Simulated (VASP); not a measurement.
# B2Pt3 in VASP: notebook

B2Pt3 is run at these levels: PBE; tasks: relaxation of cell and atoms, single point.

Everything below comes from runs of VASP 6.6.1. Logs are shortened: lines on timing, memory, paths and dates and some standing lists are left out, and cuts for length are marked.

## 1. The cell of the first run

The structure is tetragonal, space group P4/mmm (No. 123). Conventional cell: a = 3.076 Å, b = 3.076 Å, c = 7.006 Å, α = 90.00°, β = 90.00°, γ = 90.00°. B (site symmetry 4/mmm) has 8 Pt at 2.55 Å and 6 B at 3.08 to 3.50 Å within 3.6 Å. B (site symmetry 4/mmm) has 4 Pt at 2.18 Å within 2.9 Å. Within 2.9 Å of Pt (site symmetry 4mm) lie 2 Pt at 2.18 to 2.65 Å and 4 B at 2.55 Å. Within 2.9 Å of Pt (site symmetry 4/mmm) lie 4 B at 2.18 Å and 2 Pt at 2.18 Å.

The cell was generated, and may not be a known phase.

## 2. Relaxation of cell and atoms, PBE

File INCAR:

```
SYSTEM = B2Pt3
  PREC = Accurate
  ENCUT = 500
  EDIFF = 1E-7
  ISMEAR = 0
  SIGMA = 0.2
  LREAL = .False.
  LASPH = .True.
  NELM = 120
  ALGO = Normal
  ISIF = 3
  LWAVE = .False.
  LCHARG = .False.
  GGA = PE
  IBRION = 2
  NSW = 36
  EDIFFG = -0.08
  GGA_COMPAT = .False.
  NELMIN = 4
```

File KPOINTS:

```
Automatic mesh
0
Gamma
  5 5 3
  0 0 0
```

File POSCAR:

```
B2Pt3
1.0
    3.0760644800      0.0000000000      0.0000000000
    0.0000000000      3.0760644800      0.0000000000
    0.0000000000      0.0000000000      7.0061414400
B Pt
2 3
Direct
    0.5000000000      0.5000000000      0.5000000000
    0.5000000000      0.5000000000      0.0000000000
    0.0000000000      0.0000000000      0.3109512100
    0.0000000000      0.0000000000      0.6890487900
    0.0000000000      0.0000000000      0.0000000000
```

Potentials or basis: VASP PAW PBE potentials, release 64 (B, Pt).

Run with:

```sh
cat potpaw_PBE.64/B/POTCAR potpaw_PBE.64/Pt/POTCAR > POTCAR
mpirun -np 1 vasp_std > vasp.out
```

OUTCAR:

```text
SYSTEM = B2Pt3
   PREC = Accurate
   ENCUT = 500
   EDIFF = 1E-7
   ISMEAR = 0
   LREAL = .False.
   LASPH = .True.
   NELM = 120
   ISIF = 3
   GGA = PE
   IBRION = 2
   NSW = 36
   EDIFFG = -0.08
   NELMIN = 4

 ion  position               nearest neighbor table
   1  0.500  0.500  0.500-   3 2.55   4 2.55   3 2.55   4 2.55   3 2.55   4 2.55   3 2.55   4 2.55

   2  0.500  0.500  0.000-   5 2.18   5 2.18   5 2.18   5 2.18
   3  0.000  0.000  0.311-   5 2.18   1 2.55   1 2.55   1 2.55   1 2.55   4 2.65
   4  0.000  0.000  0.689-   5 2.18   1 2.55   1 2.55   1 2.55   1 2.55   3 2.65
   5  0.000  0.000  0.000-   2 2.18   2 2.18   2 2.18   2 2.18   4 2.18   3 2.18

  LATTYP: Found a simple tetragonal cell.
 ALAT       =     3.0760644800
 C/A-ratio  =     2.2776315274

  Lattice vectors:

 A1 = (   3.0760644800,   0.0000000000,   0.0000000000)
 A2 = (   0.0000000000,   3.0760644800,   0.0000000000)
 A3 = (   0.0000000000,   0.0000000000,   7.0061414400)

Analysis of symmetry for initial positions (statically):
=====================================================================
 Subroutine PRICEL returns:
 Original cell was already a primitive cell.

 Routine SETGRP: Setting up the symmetry group for a
 simple tetragonal supercell.

 Subroutine GETGRP returns: Found 16 space group operations
 (whereof 16 operations were pure point group operations)
 out of a pool of 16 trial point group operations.

The static configuration has the point symmetry D_4h.

Analysis of symmetry for dynamics (positions and initial velocities):
=====================================================================
 Subroutine PRICEL returns:
 Original cell was already a primitive cell.

 Routine SETGRP: Setting up the symmetry group for a
 simple tetragonal supercell.

 Subroutine GETGRP returns: Found 16 space group operations
 (whereof 16 operations were pure point group operations)
 out of a pool of 16 trial point group operations.

The dynamic configuration has the point symmetry D_4h.

 Subroutine INISYM returns: Found 16 space group operations
 (whereof 16 operations are pure point group operations),
 and found     1 'primitive' translations

----------------------------------------------------------------------------------------

                                     Primitive cell

  volume of cell :      66.2933

  direct lattice vectors                    reciprocal lattice vectors
     3.076064480  0.000000000  0.000000000     0.325090715  0.000000000  0.000000000
     0.000000000  3.076064480  0.000000000     0.000000000  0.325090715  0.000000000
     0.000000000  0.000000000  7.006141440     0.000000000  0.000000000  0.142731917

  length of vectors
     3.076064480  3.076064480  7.006141440     0.325090715  0.325090715  0.142731917

  position of ions in fractional coordinates (direct lattice)
     0.500000000  0.500000000  0.500000000
     0.500000000  0.500000000  0.000000000
     0.000000000  0.000000000  0.310951210
     0.000000000  0.000000000  0.689048790
     0.000000000  0.000000000  0.000000000

  ion indices of the primitive-cell ions
   primitive index   ion index
                 1           1
                 2           2
                 3           3
                 4           4
                 5           5

----------------------------------------------------------------------------------------

 KPOINTS: Automatic mesh

Automatic generation of k-mesh.
 Grid dimensions read from file:
 generate k-points for:    5    5    3

 Generating k-lattice:

  Cartesian coordinates                     Fractional coordinates (reciprocal lattice)
     0.065018143  0.000000000  0.000000000     0.200000000  0.000000000  0.000000000
     0.000000000  0.065018143  0.000000000     0.000000000  0.200000000  0.000000000
     0.000000000  0.000000000  0.047577306     0.000000000  0.000000000  0.333333333

  Length of vectors
     0.065018143  0.065018143  0.047577306

  Shift w.r.t. Gamma in fractional coordinates (k-lattice)
     0.000000000  0.000000000  0.000000000

[... 41 lines left out ...]
   EFERMI_NEDOS =   21; number of points for ismear=-14 and -15
   IALGO  =     38    algorithm
   IMIX   =      4    mixing-type and parameters
     AMIX     =   0.40;   BMIX     =  1.00
     AMIX_MAG =   1.60;   BMIX_MAG =  1.00
  volume/ion in A,a.u.               =      13.26        89.47
  Fermi-wavevector in a.u.,A,eV,Ry     =   1.335629  2.523972 24.271488  1.783904
  Thomas-Fermi vector in A             =   2.464318
   LORBIT       =      0    0 simple, 1 ext, 2 COOP (PROOUT), +10 PAW based schemes
   GGA     = PE    functional components
   LHFCALC =     F    Hartree Fock is set to
   AEXX    =    0.0000 exact exchange contribution
   IVDW    =     0    specifies the selected vdW correction
   LEPSILON=     F    determine dielectric tensor
   LRPA    =     F    only Hartree local field effects (RPA)
 conjugate gradient relaxation of ions
 non-spin polarized calculation
 Gauss-broadening in eV      SIGMA  =   0.20
  energy-cutoff  :      500.00
  volume of cell :       66.29
 maximum number of plane-waves:      1702
 NGX is ok and might be reduce to    24
   NGX = 11   NGY = 11   NGZ = 25

--------------------------------------- Ionic step        1  -------------------------------------------

 number of electron      35.9999994 magnetization

 Free energy of the ion-electron system (eV)
  ---------------------------------------------------
  ext. energy  EPLUGINS =         0.00000000
  ---------------------------------------------------
  free energy    TOTEN  =       -25.02807322 eV

  energy without entropy =      -24.95465999  energy(sigma->0) =      -24.99136660

------------------------ aborting loop because EDIFF is reached ----------------------------------------

  FORCE on cell =-STRESS in cart. coord.  units (eV):
  Direction    XX          YY          ZZ          XY          YZ          ZX
  --------------------------------------------------------------------------------------
  -------------------------------------------------------------------------------------
  Total       -6.1765322     -6.1765322     46.4373960      0.0000000      0.0000000     -0.0000000
  in kB     -149.2744646   -149.2744646   1122.2992437      0.0000000      0.0000000     -0.0000000
  external PRESSURE =     274.5834382 kB  Pullay stress =       0.0000000 kB
[... 98 lines left out ...]
  FREE ENERGIE OF THE ION-ELECTRON SYSTEM (eV)
  ---------------------------------------------------
  free  energy   TOTEN  =       -28.0936240947 eV

  energy  without entropy=      -28.0027121608  energy(sigma->0) =      -28.04816813

[... ionic steps 4 to 14 ...]

--------------------------------------- Ionic step       15  -------------------------------------------

 number of electron      35.9999997 magnetization

------------------------ aborting loop because EDIFF is reached ----------------------------------------

  FORCE on cell =-STRESS in cart. coord.  units (eV):
  Direction    XX          YY          ZZ          XY          YZ          ZX
  --------------------------------------------------------------------------------------
  -------------------------------------------------------------------------------------
  Total       -0.0372056     -0.0372056      0.3238554      0.0000000     -0.0000000      0.0000000
  in kB       -0.8687914     -0.8687914      7.5623671      0.0000000     -0.0000000      0.0000000
  external PRESSURE =       1.9415947 kB  Pullay stress =       0.0000000 kB
[... 63 lines left out ...]
  energy  without entropy=      -29.9938379858  energy(sigma->0) =      -30.03379807

--------------------------------------- Ionic step       17  -------------------------------------------

 number of electron      35.9999997 magnetization

 Free energy of the ion-electron system (eV)
  ---------------------------------------------------
  ext. energy  EPLUGINS =         0.00000000
  ---------------------------------------------------
  free energy    TOTEN  =       -30.07409646 eV

  energy without entropy =      -29.99416236  energy(sigma->0) =      -30.03412941

 E-fermi :   8.3852     XC(G=0): -12.2019

 val. band max:        8.3530796382   @ k =   0.4000   0.2000   0.0000
 cond. band min:       8.4283011269   @ k =   0.4000   0.4000   0.3333
 fundamental gap:      0.0752214888
 Fermi energy:         8.3851750838

 k-point     1 :       0.0000    0.0000    0.0000
  band No.  band energies     occupation
      1      -3.6657      2.00000
      2      -2.4476      2.00000
      3       1.2650      2.00000
      4       1.8510      2.00000
      5       2.7456      2.00000
      6       3.4627      2.00000
[... 321 lines left out ...]
  FREE ENERGIE OF THE ION-ELECTRON SYSTEM (eV)
  ---------------------------------------------------
  free  energy   TOTEN  =       -30.0740964570 eV

  energy  without entropy=      -29.9941623610  energy(sigma->0) =      -30.03412941

 reached required accuracy - stopping structural energy minimisation
```

It took 4.2 min on 1 thread of Intel Xeon (Emerald Rapids), shared host; peak memory 0.19 GiB.

What came out:

```yaml
Free_energy: -30.0741 eV
Relaxed_volume: 13.73 Å³/atom
Relaxed_cell: a = 2.903 Å, b = 2.903 Å, c = 8.150 Å, α = 90.00°, β = 90.00°, γ = 90.00°
Space_group_after_relaxing_to_0.1_Å: P4/mmm (No. 123)
Energy_gained_by_relaxing: 1009.2 meV/atom
Ionic_steps: 17
Pressure_after_relaxing: -0.1 GPa
Band_gap_on_the_k_mesh: zero (bands 18 and 19 overlap by 0.73 eV)
```

The path:
| step | energy change (eV) | largest force (eV/Å) | pressure (GPa) | volume (Å³) |
| --- | --- | --- | --- | --- |
| 1 | 0.0000 | 11.2586 | 27.46 | 66.29 |
| 2 | -2.7937 | 7.8233 | 11.09 | 84.90 |
| 3 | -3.0656 | 6.8400 | 7.98 | 83.84 |
| 4 | -3.2973 | 6.0540 | 5.19 | 82.84 |
| 5 | -4.4214 | 3.5798 | -7.16 | 75.16 |
| 6 | -4.3049 | 1.7807 | -4.31 | 70.88 |
| 7 | -4.4423 | 3.5990 | -6.86 | 74.09 |
| 8 | -4.4696 | 3.2302 | -6.81 | 73.16 |
| 9 | -4.4287 | 1.5864 | 6.04 | 68.48 |
| 10 | -4.9972 | 0.0464 | -4.85 | 71.01 |
| 11 | -4.9973 | 0.0013 | -4.97 | 71.06 |
| 12 | -5.0091 | 0.6596 | 5.17 | 67.50 |
| 13 | -5.0311 | 0.3573 | 0.38 | 69.05 |
| 14 | -5.0444 | 0.1915 | 0.21 | 68.73 |
| 15 | -5.0455 | 0.1222 | 0.19 | 68.61 |
| 16 | -5.0457 | 0.0945 | -0.34 | 68.72 |
| 17 | -5.0460 | 0.0016 | -0.10 | 68.67 |

Final structure:
```xyz
5
Lattice="2.9028 0.0000 0.0000 0.0000 2.9028 0.0000 0.0000 0.0000 8.1498" Properties=species:S:1:pos:R:3 pbc="T T T"
B     1.4514    1.4514    4.0749
B     1.4514    1.4514    0.0000
Pt    0.0000    0.0000    2.7890
Pt    0.0000    0.0000    5.3608
Pt    0.0000    0.0000    0.0000
```

Caveat: the k points lie up to 0.43 Å⁻¹ apart in the final cell, too coarse for converged energies and pressures of a metal; a cell axis changed by over 15 % at a fixed basis, so the end point is rough; spin-orbit coupling is left out, which moves the levels of the heavy elements.

## 3. Single point, PBE

This run uses another cell than the first one, of 12.52 Å³/atom.

File INCAR:

```
ALGO     = Normal         # electronic algorithm
EDIFF    = 1E-6           # SCF threshold, eV
ENCUT    = 500            # plane-wave cutoff, eV
GGA      = PE             # functional
GGA_COMPAT= False        
ISIF     = 2              # what is computed and relaxed
ISMEAR   = 0              # smearing method
LASPH    = True           # aspherical terms in the spheres
LCHARG   = True           # write CHGCAR
LELF     = True           # ELF
LREAL    = False          # projectors in reciprocal space
LVHAR    = True         
LWAVE    = False          # write WAVECAR
NBANDS   = 26             # bands
NELM     = 120            # most SCF steps
PREC     = Accurate       # precision mode
SIGMA    = 0.2            # smearing width, eV
```

File KPOINTS:

```
k-points
0
Gamma
  5 5 3
```

File POSCAR:

```
B2Pt3
1.0
    2.7058178422     -2.6997191758      0.0000000000
    2.7058178422      2.6997191758      0.0000000000
    0.0000000000      0.0000000000      4.2832073161
B Pt
2 3
Direct
    0.5000000000      0.5000000000      0.1940445692
    0.5000000000      0.5000000000      0.8059554308
    0.0000000000      0.5000000000      0.5000000000
    0.5000000000      0.0000000000      0.5000000000
    0.0000000000      0.0000000000      0.0000000000
```

Potentials or basis: VASP PAW PBE potentials, release 64 (B, Pt).

Run with:

```sh
cat potpaw_PBE.64/B/POTCAR potpaw_PBE.64/Pt/POTCAR > POTCAR
mpirun -np 1 vasp_std > vasp.out
```

Run time: 26 s. Hardware: 1 thread of Intel Xeon (Emerald Rapids), shared host; peak memory 0.17 GiB.

Results (log left out):

```yaml
Free_energy: -30.5328 eV
Pressure: -0.2 GPa
Largest_force: 0.012 eV/Å
Band_gap_on_the_k_mesh: zero (bands 18 and 19 overlap by 0.33 eV)
```

Forces on the atoms (eV/Å):
```
B    0.000  0.000  0.012
B    0.000  0.000 -0.012
Pt   0.000  0.000  0.000
Pt   0.000  0.000  0.000
Pt   0.000  0.000  0.000
```

Stress tensor (GPa, compression positive):
```
-0.49  0.00  0.00
 0.00 -0.17  0.00
 0.00  0.00 -0.09
```

Levels at points of the mesh, in eV from the Fermi level:
```tsv
k point	band 16	band 17	band 18	band 19	band 20	band 21
(0.00, 0.00, 0.00)	-0.84	-0.41	-0.04	-0.03	0.30	4.67
```

Caveat: the k points lie up to 0.49 Å⁻¹ apart; spin-orbit coupling is left out, which moves the levels of the heavy elements.

## 4. Relaxation of cell and atoms, PBE

This run uses another cell than the first one, of 12.50 Å³/atom.

File INCAR:

```
SYSTEM = B2Pt3
PREC = Accurate ; ENCUT = 500
EDIFF = 1E-7 ; ISMEAR = 0
SIGMA = 0.2 ; LREAL = .False.
LASPH = .True. ; NELM = 120
ALGO = Normal ; ISIF = 3
LWAVE = .False. ; LCHARG = .False.
GGA = PE ; IBRION = 2
NSW = 36 ; EDIFFG = -0.08
GGA_COMPAT = .False. ; NELMIN = 4
```

File KPOINTS:

```
Automatic mesh
0
Gamma
  4 4 4
  0 0 0
```

File POSCAR:

```
B2Pt3
1.0
    4.0506193800      0.0000000000      0.0000000000
    0.0000000000      4.0506193800      0.0000000000
    0.0000000000      0.0000000000      3.8079891100
B Pt
2 3
Direct
    0.5000000000      0.0000000000      0.0000000000
    0.0000000000      0.5000000000      0.0000000000
    0.5000000000      0.0000000000      0.5000000000
    0.0000000000      0.5000000000      0.5000000000
    0.0000000000      0.0000000000      0.0000000000
```

Run with:

```sh
cat potpaw_PBE.64/B/POTCAR potpaw_PBE.64/Pt/POTCAR > POTCAR
mpirun -np 1 vasp_std > vasp.out
```

Wall time 1.8 min (1 thread of Intel Xeon 8481C, shared host); peak memory 0.18 GiB.

Results (log left out):

- Free energy: -30.7461 eV
- Relaxed volume: 14.63 Å³/atom
- Relaxed cell: a = 4.192 Å, b = 4.192 Å, c = 4.161 Å, α = 90.00°, β = 90.00°, γ = 90.00°
- Space group after relaxing (to 0.1 Å): P4/mmm (No. 123)
- Pressure after relaxing: 0.3 GPa
- Band gap on the k mesh: zero (bands 18 and 19 overlap by 1.92 eV)

Stress tensor (GPa, compression positive):
```
 0.63  0.00  0.00
 0.00  0.63  0.00
 0.00  0.00 -0.41
```

Final structure:
```
B Pt
1.0
     4.19230    0.00000    0.00000
     0.00000    4.19230    0.00000
     0.00000    0.00000    4.16090
B Pt
2 3
Direct
  0.50000 0.00000 0.00000
  0.00000 0.50000 0.00000
  0.50000 0.00000 0.50000
  0.00000 0.50000 0.50000
  0.00000 0.00000 0.00000
```

Levels at points of the mesh, in eV from the Fermi level:
```
           k point  band 16  band 17  band 18  band 19  band 20  band 21
(0.00, 0.00, 0.00)    -0.90    -0.89    -0.89    -0.06     0.60     2.17
(0.50, 0.00, 0.00)    -1.84    -0.89    -0.53    -0.37     1.13     1.85
(0.50, 0.50, 0.00)    -1.98    -0.22     0.35     0.35     1.91     1.91
(0.00, 0.00, 0.50)    -1.00    -0.06     1.42     1.42     1.76     3.49
(0.50, 0.00, 0.50)    -2.11    -1.86    -0.47     0.00     1.99     2.86
(0.50, 0.50, 0.50)    -1.12    -1.12    -0.72     0.98     1.11     2.05
```

Caveat: the k points lie up to 0.38 Å⁻¹ apart in the final cell, too coarse for converged energies and pressures of a metal; the volume moved by over 15 % at a fixed basis, so the end points are rough; spin-orbit coupling is left out, which moves the levels of the heavy elements.

## 5. Single point, PBE

This run uses another cell than the first one, of 13.73 Å³/atom.

File INCAR:

```
SYSTEM = B2Pt3
ALGO = Normal
EDIFF = 1E-6
ENCUT = 500
GGA = PE
GGA_COMPAT = .False.
ISIF = 2
ISMEAR = 0
LASPH = .True.
LCHARG = .False.
LREAL = .False.
LWAVE = .False.
NBANDS = 26
NELM = 120
PREC = Accurate
SIGMA = 0.2
```

File KPOINTS:

```
k-points
0
Gamma
  5 5 3
  0 0 0
```

File POSCAR:

```
B2Pt3
1.0
    2.9013535263      0.0000000000      0.0000000000
    0.0000000000      2.9013535263      0.0000000000
    0.0000000000      0.0000000000      8.1525704466
B Pt
2 3
Direct
    0.5000000000      0.5000000000      0.5000000000
    0.5000000000      0.5000000000      0.0000000000
    0.0000000000      0.0000000000      0.3421497292
    0.0000000000      0.0000000000      0.6578502708
    0.0000000000      0.0000000000      0.0000000000
```

Run with:

```sh
cat potpaw_PBE.64/B/POTCAR potpaw_PBE.64/Pt/POTCAR > POTCAR
mpirun -np 1 vasp_std > vasp.out
```

It took 18 s on 1 thread of Intel Xeon 8481C, shared host; peak memory 0.18 GiB.

The run converged. Its results:

| Property | Result |
| --- | --- |
| Free energy | -30.0745 eV |
| Pressure | 0.0 GPa |
| Largest force | 0.020 eV/Å |
| Band gap on the k mesh | zero (bands 18 and 19 overlap by 0.73 eV) |

Forces on the atoms (eV/Å):
```
B    0.000  0.000  0.000
B    0.000  0.000  0.000
Pt   0.000  0.000  0.020
Pt   0.000  0.000 -0.020
Pt   0.000  0.000  0.000
```

Stress tensor (GPa, compression positive):
```
 0.13  0.00  0.00
 0.00  0.13  0.00
 0.00  0.00 -0.17
```

Levels at points of the mesh, in eV from the Fermi level:
| k point | band 15 | band 16 | band 17 | band 18 | band 19 | band 20 | band 21 | band 22 |
| --- | --- | --- | --- | --- | --- | --- | --- | --- |
| (0.00, 0.00, 0.00) | -1.22 | -0.98 | -0.91 | -0.91 | 1.37 | 1.52 | 1.52 | 3.04 |

Caveat: the k points lie up to 0.43 Å⁻¹ apart, too coarse for converged energies and pressures of a metal; spin-orbit coupling is left out, which moves the levels of the heavy elements.

## 6. Summary

```tsv
task	cell	k mesh	gap on the mesh (eV)	pressure (GPa)	relaxed volume (Å³/atom)	largest force (eV/Å)
relaxation of cell and atoms	relaxed from a = 3.076, b = 3.076, c = 7.006 Å, 5 atoms, atomic positions A	5 × 5 × 3	none	-0.1	13.73	-
single point	a = 3.822, b = 3.822, c = 4.283 Å, angles 90.0, 90.0, 89.9°, 5 atoms, atomic positions B	5 × 5 × 3	none	-0.2	-	0.01
relaxation of cell and atoms	relaxed from a = 4.051, b = 4.051, c = 3.808 Å, 5 atoms, atomic positions C	4 × 4 × 4	none	0.3	14.63	-
single point	a = 2.901, b = 2.901, c = 8.153 Å, 5 atoms, atomic positions D	5 × 5 × 3	none	0.0	-	0.02
```

Alike in all rows: level PBE; potentials or basis VASP PAW PBE potentials, release 64 (B, Pt); no spin polarisation; cutoff (eV) 500; smearing gaussian 0.2 eV.

Caveats: all runs use coarse meshes; spin-orbit coupling is left out, which moves the levels of the heavy elements; a cell axis changed by over 15 % at a fixed basis, so the end point is rough (at least some runs); the volume moved by over 15 % at a fixed basis, so the end points are rough (at least some runs).

Absolute energies hang on the potentials; compare differences alone.

The gap in the log of VASP goes by the Fermi energy; the results here count the filled bands.